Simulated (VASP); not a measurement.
## Band-edge properties of BiAs

Wanted: where the band edges of BiAs lie, how heavy the carriers are and how strain moves the gap. The cell is generated by rule, not measured, and may not be a known phase.

Main program and level: VASP 6.6.1; PBE; plane waves and PAW (As, Bi_d), in the first sound run; inputs show where later runs differ.

Report form: the programs' logs are mostly left out.

The structure was built from a prototype and need not be the compound's stable phase.

### 1. Set-up

It takes space group Fm-3m (No. 225, cubic). The conventional cell has a = 6.100 Å, b = 6.100 Å, c = 6.100 Å, α = 90.00°, β = 90.00°, γ = 90.00°. As has 6 Bi at 3.05 Å nearest. Nearest to Bi lie 6 As at 3.05 Å. Farther neighbours are not listed.

Coordinates:

```xyz
2
Lattice="0.0000 3.0500 3.0500 3.0500 0.0000 3.0500 3.0500 3.0500 0.0000" Properties=species:S:1:pos:R:3 pbc="T T T"
As    0.0000    0.0000    0.0000
Bi    3.0500    3.0500    3.0500
```

### 2. Relaxation of the atoms

The cell is kept as given; the atoms are relaxed first, so that no residual force shifts the band edges.

The input, INCAR:

```
SYSTEM = BiAs
PREC = Accurate
ENCUT = 400
EDIFF = 1E-06
NELM = 100
ISMEAR = 0
SIGMA = 0.02
LREAL = .FALSE.
ALGO = Normal
GGA = PE
NBANDS = 16
LORBIT = 11
LWAVE = .FALSE.
LCHARG = .FALSE.
KPAR = 4
IBRION = 2
NSW = 40
ISIF = 2
EDIFFG = -0.005
```

The input, POSCAR:

```
BiAs
1.0
    0.0000000000      3.0500000000      3.0500000000
    3.0500000000      0.0000000000      3.0500000000
    3.0500000000      3.0500000000      0.0000000000
As Bi
1 1
Direct
    0.0000000000      0.0000000000      0.0000000000
    0.5000000000      0.5000000000      0.5000000000
```

The input, KPOINTS:

```
Automatic mesh
0
Gamma
8 8 8
0 0 0
```

PAW data sets: As and Bi_d (PBE family, release 64).

Command:

```console
mpirun -np 4 vasp_std
```

Run time: 9 s. Hardware: 4 MPI ranks of Intel Xeon Platinum 8375C at 2.90GHz (Ice Lake), shared host; peak memory 0.61 GiB; 32 s of CPU time.

The k-mesh is coarse for a metal. The run keeps the 48 symmetry operations of its start, so it cannot find a distortion of lower symmetry.

The forces vanish from the start, and no atom moves.

Numbers from this step:

```yaml
scf_cycles: 12
electrons: 20
bands: 16
irreducible_k_points: 29
symmetry_operations: 48
free_energy_toten: -8.505 eV
energy_at_zero_smearing: -8.505 eV
fermi_energy: 5.731 eV
pressure: -1.927 GPa
metallic: yes
```

### 3. Bands on a dense mesh

A dense even mesh and a path are solved together, since either alone can miss a band edge.

Changes to INCAR since step 2:

```diff
@@ -10,3 +10,3 @@
 GGA = PE
-NBANDS = 16
+NBANDS = 22
 LORBIT = 11
@@ -15,5 +15,2 @@
 KPAR = 4
-IBRION = 2
-NSW = 40
 ISIF = 2
-EDIFFG = -0.005
```

POSCAR is that of step 2.

The input, KPOINTS:

```
Automatic mesh
0
Gamma
12 12 12
0 0 0
```

The input, KPOINTS_OPT:

```
Line mode
24
Line-mode
Reciprocal
  0.00000000   0.00000000   0.00000000 GAMMA
  0.50000000   0.00000000   0.50000000 X

  0.50000000   0.00000000   0.50000000 X
  0.50000000   0.25000000   0.75000000 W

  0.50000000   0.25000000   0.75000000 W
  0.37500000   0.37500000   0.75000000 K

  0.37500000   0.37500000   0.75000000 K
  0.00000000   0.00000000   0.00000000 GAMMA

  0.00000000   0.00000000   0.00000000 GAMMA
  0.50000000   0.50000000   0.50000000 L

  0.50000000   0.50000000   0.50000000 L
  0.62500000   0.25000000   0.62500000 U

  0.62500000   0.25000000   0.62500000 U
  0.50000000   0.25000000   0.75000000 W

  0.50000000   0.25000000   0.75000000 W
  0.50000000   0.50000000   0.50000000 L

  0.50000000   0.50000000   0.50000000 L
  0.37500000   0.37500000   0.75000000 K

  0.62500000   0.25000000   0.62500000 U
  0.50000000   0.00000000   0.50000000 X
```

Command:

```console
mpirun -np 4 vasp_std
```

Run time: 63 s. Hardware: 4 MPI ranks; peak memory 0.88 GiB.

Numbers from this step:

| Item | Value |
| --- | --- |
| bands | 22 |
| irreducible k-points | 72 |
| free energy (TOTEN) | -8.512 eV |
| Fermi energy | 5.691 eV |
| pressure | -1.953 GPa |

The electronic bands at the labelled points (eV, zero at the Fermi level; # counts the bands kept):

| point | #1 | #2 | #3 | #4 | #5 | #6 | #7 | #8 |
| --- | --- | --- | --- | --- | --- | --- | --- | --- |
| Γ | -6.61 | -1.38 | -1.38 | -1.38 | 3.64 | 3.64 | 3.64 | 5.91 |
| 0.52 of the way | -8.09 | -2.49 | -2.49 | -2.02 | 2.50 | 3.85 | 4.34 | 4.34 |
| X | -8.83 | -5.24 | -3.20 | -3.20 | 3.05 | 5.33 | 5.33 | 6.77 |
| 0.52 of the way | -9.36 | -5.00 | -3.66 | -2.07 | 3.23 | 3.90 | 5.65 | 6.36 |
| W | -9.96 | -4.41 | -4.41 | -0.03 | 0.67 | 5.39 | 5.39 | 6.77 |
| 0.52 of the way | -9.84 | -4.71 | -3.70 | -1.25 | 1.96 | 4.59 | 5.61 | 5.91 |
| K | -9.78 | -4.80 | -2.63 | -2.54 | 3.47 | 3.50 | 4.98 | 6.06 |
| 0.52 of the way | -8.42 | -2.73 | -0.37 | 0.05 | 0.47 | 0.67 | 4.14 | 5.95 |
| Γ | -6.61 | -1.38 | -1.38 | -1.38 | 3.64 | 3.64 | 3.64 | 5.91 |
| 0.48 of the way | -8.06 | -1.18 | -1.18 | -0.89 | 1.76 | 1.95 | 1.95 | 5.97 |
| L | -10.50 | -0.50 | -0.50 | -0.11 | 0.00 | 0.20 | 0.20 | 8.78 |
| 0.48 of the way | -10.32 | -3.14 | -1.67 | -1.56 | 1.72 | 1.73 | 3.51 | 7.05 |
| U | -9.78 | -4.80 | -2.63 | -2.54 | 3.47 | 3.50 | 4.98 | 6.06 |
| 0.48 of the way | -9.84 | -4.71 | -3.70 | -1.25 | 1.96 | 4.59 | 5.61 | 5.91 |
| W | -9.96 | -4.41 | -4.41 | -0.03 | 0.67 | 5.39 | 5.39 | 6.77 |
| 0.48 of the way | -10.23 | -3.29 | -3.23 | -0.18 | 0.37 | 3.59 | 3.99 | 6.97 |
| L | -10.50 | -0.50 | -0.50 | -0.11 | 0.00 | 0.20 | 0.20 | 8.78 |
| 0.52 of the way | -10.29 | -3.35 | -1.78 | -1.67 | 1.89 | 1.91 | 3.82 | 6.85 |
| K | -9.78 | -4.80 | -2.63 | -2.54 | 3.47 | 3.50 | 4.98 | 6.06 |
| jump to U | -9.78 | -4.80 | -2.63 | -2.54 | 3.47 | 3.50 | 4.98 | 6.06 |
| 0.52 of the way | -9.09 | -5.14 | -3.07 | -3.04 | 3.43 | 4.78 | 4.87 | 6.59 |
| X | -8.83 | -5.24 | -3.20 | -3.20 | 3.05 | 5.33 | 5.33 | 6.77 |

Of the projections kept (As, Bi), the largest for each band there; the rest of the weight can lie on other orbitals:

| point | #1 | #2 | #3 | #4 | #5 | #6 | #7 | #8 |
| --- | --- | --- | --- | --- | --- | --- | --- | --- |
| Γ | As 0.52 | As 0.58 | As 0.58 | As 0.58 | Bi 0.69 | Bi 0.69 | Bi 0.69 | Bi 0.60 |
| X | As 0.58 | Bi 0.56 | Bi 0.51 | Bi 0.51 | Bi 0.65 | Bi 0.55 | Bi 0.55 | As 0.62 |
| W | As 0.96 | Bi 0.55 | Bi 0.55 | As 0.84 | Bi 0.86 | As 0.74 | As 0.74 | Bi 0.76 |
| K | As 0.73 | Bi 0.56 | As 0.50 | Bi 0.52 | As 0.56 | Bi 0.57 | Bi 0.79 | As 0.64 |
| Γ | As 0.52 | As 0.58 | As 0.58 | As 0.58 | Bi 0.69 | Bi 0.69 | Bi 0.69 | Bi 0.60 |
| L | As 0.93 | As 0.92 | As 0.92 | Bi 0.65 | As 0.62 | Bi 0.95 | Bi 0.95 | As 0.75 |

At -2.0 GPa the cell is away from the equilibrium volume of this level: left free, it would shrink.

### 4. Bands with spin-orbit coupling

This step: PBE, spin-orbit coupling; plane waves and PAW (As, Bi_d); invented cell (VASP 6.6.1).

Spin-orbit coupling can split and shift the band edges, more so for heavy elements, so the bands are solved again with spinors.

Changes to INCAR since step 3:

```diff
@@ -10,3 +10,8 @@
 GGA = PE
-NBANDS = 22
+LNONCOLLINEAR = .TRUE.
+MAGMOM = 0 0 0 0 0 0
+NBANDS = 32
+GGA_COMPAT = .FALSE.
+LASPH = .TRUE.
+LSORBIT = .TRUE.
 LORBIT = 11
```

POSCAR is that of step 3.

The input, KPOINTS:

```
Automatic mesh
0
Gamma
8 8 8
0 0 0
```

Changes to KPOINTS_OPT since step 3:

```diff
@@ -1,3 +1,3 @@
 Line mode
-24
+16
 Line-mode
```

Command:

```console
mpirun -np 4 vasp_ncl
```

It took 2.5 min on 4 MPI ranks; peak memory 1.2 GiB; 9.8 min of CPU time.

LASPH is switched on together with spin-orbit coupling, so the change from the scalar run holds both.

Numbers from this step:

```yaml
scf_cycles: 14
bands: 32
irreducible_k_points: 29
free_energy_toten: -9.256 eV
fermi_energy: 5.651 eV
pressure: -1.538 GPa
```

The spin moment in the PAW sphere vanishes on all atoms.

On-site spin-orbit energy by atom:

| atom | on-site spin-orbit energy (eV) |
| --- | --- |
| As1 | -0.03 |
| Bi2 | -1.56 |

Electronic bands along the path, in eV, zero at the Fermi level; # counts the bands kept:

| point | #5 | #6 | #7 | #8 | #9 | #10 | #11 | #12 |
| --- | --- | --- | --- | --- | --- | --- | --- | --- |
| Γ | -1.07 | -1.07 | -1.07 | -1.07 | 2.42 | 2.42 | 4.33 | 4.33 |
| 0.47 of the way | -2.02 | -2.02 | -1.36 | -1.36 | 1.77 | 1.77 | 3.80 | 3.80 |
| X | -3.51 | -3.51 | -2.89 | -2.89 | 3.11 | 3.11 | 4.47 | 4.47 |
| 0.47 of the way | -3.63 | -3.63 | -2.23 | -2.23 | 3.31 | 3.31 | 3.80 | 3.80 |
| W | -4.20 | -4.20 | -0.04 | -0.04 | 0.61 | 0.61 | 5.32 | 5.32 |
| 0.53 of the way | -3.67 | -3.67 | -1.27 | -1.27 | 1.88 | 1.88 | 4.58 | 4.58 |
| K | -2.87 | -2.87 | -2.30 | -2.30 | 2.93 | 2.93 | 3.90 | 3.90 |
| 0.47 of the way | -0.44 | -0.44 | -0.25 | -0.25 | 0.12 | 0.12 | 1.13 | 1.13 |
| Γ | -1.07 | -1.07 | -1.07 | -1.07 | 2.42 | 2.42 | 4.33 | 4.33 |
| 0.47 of the way | -0.93 | -0.93 | -0.72 | -0.72 | 1.10 | 1.10 | 2.30 | 2.30 |
| L | -0.62 | -0.62 | -0.45 | -0.45 | 0.05 | 0.05 | 0.49 | 0.49 |
| 0.47 of the way | -1.86 | -1.86 | -1.32 | -1.32 | 1.23 | 1.23 | 2.09 | 2.09 |
| U | -2.87 | -2.87 | -2.30 | -2.30 | 2.93 | 2.93 | 3.90 | 3.90 |
| 0.47 of the way | -3.67 | -3.67 | -1.27 | -1.27 | 1.88 | 1.88 | 4.58 | 4.58 |
| W | -4.20 | -4.20 | -0.04 | -0.04 | 0.61 | 0.61 | 5.32 | 5.32 |
| 0.47 of the way | -3.11 | -3.11 | -0.19 | -0.19 | 0.32 | 0.32 | 3.58 | 3.58 |
| L | -0.62 | -0.62 | -0.45 | -0.45 | 0.05 | 0.05 | 0.49 | 0.49 |
| 0.53 of the way | -2.03 | -2.03 | -1.48 | -1.48 | 1.48 | 1.48 | 2.36 | 2.36 |
| K | -2.87 | -2.87 | -2.30 | -2.30 | 2.93 | 2.93 | 3.90 | 3.90 |
| jump to U | -2.87 | -2.87 | -2.30 | -2.30 | 2.93 | 2.93 | 3.90 | 3.90 |
| 0.53 of the way | -3.36 | -3.36 | -2.76 | -2.76 | 3.46 | 3.46 | 4.08 | 4.08 |
| X | -3.51 | -3.51 | -2.89 | -2.89 | 3.11 | 3.11 | 4.47 | 4.47 |

Of the projections kept (As, Bi), the largest for each band there; the rest of the weight can lie on other orbitals:

| point | #5 | #6 | #7 | #8 | #9 | #10 | #11 | #12 |
| --- | --- | --- | --- | --- | --- | --- | --- | --- |
| Γ | As 0.65 | As 0.65 | As 0.66 | As 0.66 | Bi 0.54 | Bi 0.54 | Bi 0.75 | Bi 0.75 |
| X | Bi 0.52 | Bi 0.52 | As 0.54 | As 0.54 | Bi 0.64 | Bi 0.64 | Bi 0.51 | Bi 0.51 |
| W | As 0.50 | As 0.50 | As 0.83 | As 0.83 | Bi 0.84 | Bi 0.84 | As 0.68 | As 0.68 |
| K | Bi 0.53 | Bi 0.53 | As 0.53 | As 0.53 | As 0.51 | As 0.51 | As 0.50 | As 0.50 |
| Γ | As 0.65 | As 0.65 | As 0.66 | As 0.66 | Bi 0.54 | Bi 0.54 | Bi 0.75 | Bi 0.75 |
| L | As 0.91 | As 0.91 | As 0.91 | As 0.91 | As 0.63 | As 0.63 | Bi 0.77 | Bi 0.77 |

### 5. Orbitals for bands with HSE06

This step: PBE; plane waves and PAW (As, Bi_d); invented cell (VASP 6.6.1).

The hybrid starts from PBE orbitals, which saves many expensive cycles.

The input, INCAR:

```
SYSTEM = BiAs
PREC = Accurate
ENCUT = 400
EDIFF = 1E-05
NELM = 100
ISMEAR = 0
SIGMA = 0.02
LREAL = .FALSE.
ALGO = Normal
GGA = PE
NBANDS = 16
LORBIT = 11
LWAVE = .TRUE.
LCHARG = .FALSE.
KPAR = 4
```

POSCAR is that of step 4.

The input, KPOINTS:

```
Automatic mesh
0
Gamma
4 4 4
0 0 0
```

Command:

```console
mpirun -np 4 vasp_std
```

It took 4.4 s on 4 MPI ranks; peak memory 0.55 GiB.

The gap is read on the k-mesh alone, so it is an upper bound where the band edges lie off the mesh. The gap is under twice the smearing width, so the edge states are partly filled and the run can't tell a small gap from a semimetal.

Numbers from this step:

- SCF cycles: 11
- bands: 16
- irreducible k-points: 8
- free energy (TOTEN): -8.491 eV
- energy at zero smearing: -8.490 eV
- Fermi energy: 5.670 eV
- pressure: -2.095 GPa
- metallic: no
- valence top at k: -0.25, 0.5, 0.25
- conduction bottom at k: 0.5, 0, 0
- least direct gap at k: 0.5, 0, 0
- gap on the k-mesh: 0.03110 eV
- least direct gap on the k-mesh: 0.1192 eV

### 6. Bands with HSE06

This step: HSE06; plane waves and PAW (As, Bi_d); invented cell (VASP 6.6.1).

A quarter of screened exact exchange corrects much of the semilocal gap error; its cost forces a coarser mesh.

The input, INCAR:

```
SYSTEM = BiAs
PREC = Accurate
ENCUT = 400
EDIFF = 1E-06
NELM = 100
ISMEAR = 0
SIGMA = 0.02
LREAL = .FALSE.
ALGO = Normal
LHFCALC = .TRUE.
AEXX = 0.25
GGA = PE
HFSCREEN = 0.2
LASPH = .TRUE.
NBANDS = 16
PRECFOCK = Fast
LORBIT = 11
LWAVE = .FALSE.
LCHARG = .FALSE.
KPAR = 4
ISIF = 2
```

POSCAR is that of step 5.

KPOINTS is that of step 5.

Changes to KPOINTS_OPT since step 4:

```diff
@@ -1,3 +1,3 @@
 Line mode
-16
+8
 Line-mode
```

The run starts from files that an earlier step left in the folder.

Command:

```console
mpirun -np 4 vasp_std
```

The job ended after 6.3 min (4 MPI ranks; peak memory 1.1 GiB).

The k-mesh is coarse for exact exchange; levels may shift by about 0.1 eV on a finer one. The PAW data sets were made with PBE, which is usual practice but a small mismatch for other functionals.

This step gave:

```yaml
scf_cycles: 8
free_energy_toten: -10.04 eV
fermi_energy: 5.553 eV
pressure: -4.688 GPa
least_gap_on_mesh_and_path: 0.07550 eV
least_direct_gap_on_mesh_and_path: 0.07550 eV
valence_top_at_k: 0.5, 0, 0
```

Electronic bands along the path, in eV, zero at the valence-band top; v1 is the highest filled band, c1 the lowest empty one:

| point | v4 | v3 | v2 | v1 | c1 | c2 | c3 | c4 |
| --- | --- | --- | --- | --- | --- | --- | --- | --- |
| Γ | -7.13 | -1.65 | -1.65 | -1.65 | 4.20 | 4.20 | 4.20 | 6.39 |
| 0.43 of the way | -8.52 | -2.60 | -2.60 | -1.06 | 1.73 | 4.57 | 4.70 | 4.70 |
| X | -9.73 | -5.99 | -3.69 | -3.69 | 3.35 | 6.06 | 6.06 | 7.64 |
| 0.57 of the way | -10.46 | -5.67 | -4.29 | -2.14 | 3.35 | 4.45 | 6.46 | 7.08 |
| W | -11.15 | -5.05 | -5.05 | -0.08 | 0.87 | 6.00 | 6.00 | 7.48 |
| 0.57 of the way | -10.95 | -5.41 | -4.12 | -1.58 | 2.44 | 5.03 | 6.09 | 6.69 |
| K | -10.89 | -5.49 | -3.03 | -2.88 | 3.96 | 3.97 | 5.45 | 6.83 |
| 0.43 of the way | -9.84 | -3.65 | -0.62 | -0.33 | 0.73 | 0.86 | 4.99 | 6.91 |
| Γ | -7.13 | -1.65 | -1.65 | -1.65 | 4.20 | 4.20 | 4.20 | 6.39 |
| 0.43 of the way | -8.58 | -1.46 | -1.46 | -1.07 | 2.35 | 2.52 | 2.52 | 6.35 |
| L | -11.78 | -0.67 | -0.67 | 0.00 | 0.08 | 0.32 | 0.32 | 9.49 |
| 0.43 of the way | -11.61 | -3.28 | -1.79 | -1.57 | 1.75 | 1.80 | 3.59 | 7.89 |
| U | -10.89 | -5.49 | -3.03 | -2.88 | 3.96 | 3.97 | 5.45 | 6.83 |
| 0.43 of the way | -10.95 | -5.41 | -4.12 | -1.58 | 2.44 | 5.03 | 6.09 | 6.69 |
| W | -11.15 | -5.05 | -5.05 | -0.08 | 0.87 | 6.00 | 6.00 | 7.48 |
| 0.43 of the way | -11.42 | -4.01 | -3.92 | -0.23 | 0.58 | 4.46 | 4.90 | 7.41 |
| L | -11.78 | -0.67 | -0.67 | 0.00 | 0.08 | 0.32 | 0.32 | 9.49 |
| 0.57 of the way | -11.49 | -4.09 | -2.19 | -1.99 | 2.37 | 2.44 | 4.73 | 7.18 |
| K | -10.89 | -5.49 | -3.03 | -2.88 | 3.96 | 3.97 | 5.45 | 6.83 |
| jump to U | -10.89 | -5.49 | -3.03 | -2.88 | 3.96 | 3.97 | 5.45 | 6.83 |
| 0.57 of the way | -9.99 | -5.90 | -3.57 | -3.52 | 3.69 | 5.53 | 5.63 | 7.47 |
| X | -9.73 | -5.99 | -3.69 | -3.69 | 3.35 | 6.06 | 6.06 | 7.64 |

Of the projections kept (As, Bi), the largest for each band there; the rest of the weight can lie on other orbitals:

| point | v4 | v3 | v2 | v1 | c1 | c2 | c3 | c4 |
| --- | --- | --- | --- | --- | --- | --- | --- | --- |
| Γ | As 0.50 | As 0.59 | As 0.59 | As 0.59 | Bi 0.69 | Bi 0.70 | Bi 0.69 | Bi 0.60 |
| X | As 0.52 | Bi 0.56 | As 0.50 | As 0.50 | Bi 0.65 | Bi 0.55 | Bi 0.55 | As 0.62 |
| W | As 0.96 | Bi 0.54 | Bi 0.54 | As 0.82 | Bi 0.86 | As 0.77 | As 0.77 | Bi 0.74 |
| K | As 0.62 | Bi 0.55 | As 0.51 | Bi 0.52 | As 0.56 | Bi 0.58 | Bi 0.80 | As 0.65 |
| Γ | As 0.50 | As 0.59 | As 0.59 | As 0.59 | Bi 0.69 | Bi 0.69 | Bi 0.69 | Bi 0.60 |
| L | As 0.92 | As 0.91 | As 0.91 | Bi 0.64 | As 0.60 | Bi 0.95 | Bi 0.95 | As 0.76 |

### 7. What came out

```json
{
  "gap, PBE": "none",
  "gap with spin-orbit coupling": "none",
  "gap, HSE06 without spin-orbit coupling": "0.0755 eV"
}
```

At this level the bands overlap or touch. HSE06, on a coarser mesh, gives 0.08 eV, a gap that the semilocal functional misses. Masses were not obtained, since there is no gap at this level. The strain response was not obtained, since there is no gap at this level.

[Lines on the potential files, build, host, timing and source positions are cut from VASP's logs without a mark.]

[Logs are printed without paths, hosts, clocks, repeated set-up lines and the standing remarks that a program may print on its own settings, such as how far it seeks lower states.]

[Hosts, paths, dates, database ids (printed as entryN), source tags and the programs' standing remarks are cut or masked in the printed files.]

[In band tables of VASP the shares of atoms and orbitals are scaled to a sum of 1 inside the atoms' spheres.]
